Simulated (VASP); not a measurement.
Here is the system:

```xyz
8
Lattice="-3.4311 3.4311 4.1509 3.4311 -3.4311 4.1509 3.4311 3.4311 -4.1509" Properties=species:S:1:pos:R:3 pbc="T T T"
Ba     0.0000     0.0000     0.0000
Ag     3.4311     0.0000     2.0754
Ag     0.0000     3.4311     2.0754
Ge     0.0000     0.0000     4.1509
S      2.1346     2.1346    -1.2912
S     -1.2966     1.2966     5.4421
S      1.2966     1.2966     2.8597
S      1.2966    -1.2966     5.4421
```

Calculation: PBEsol GGA, VASP's PBE PAW potentials (set 64) (plane waves; VASP). Settings: 300 eV cut-off, 4×4×4 Γ-centred mesh, Fermi-Dirac smearing of 0.020 eV, potentials Ba_sv Ag Ge_d S.

At this cut-off the stress carries a Pulay error, which pulls relaxed volumes low.

**Question.** Give the stress tensor in GPa (positive for a compressed cell).

**Answer.** 
```
-3.90   0.00   0.00
 0.00  -3.90   0.00
 0.00   0.00  -2.78
```
The pressure is its mean diagonal, -3.53 GPa.

The structure comes from a computed database's BaAg2GeS4 entry; how it stands against other phases isn't given here. The cell was not relaxed at this level.
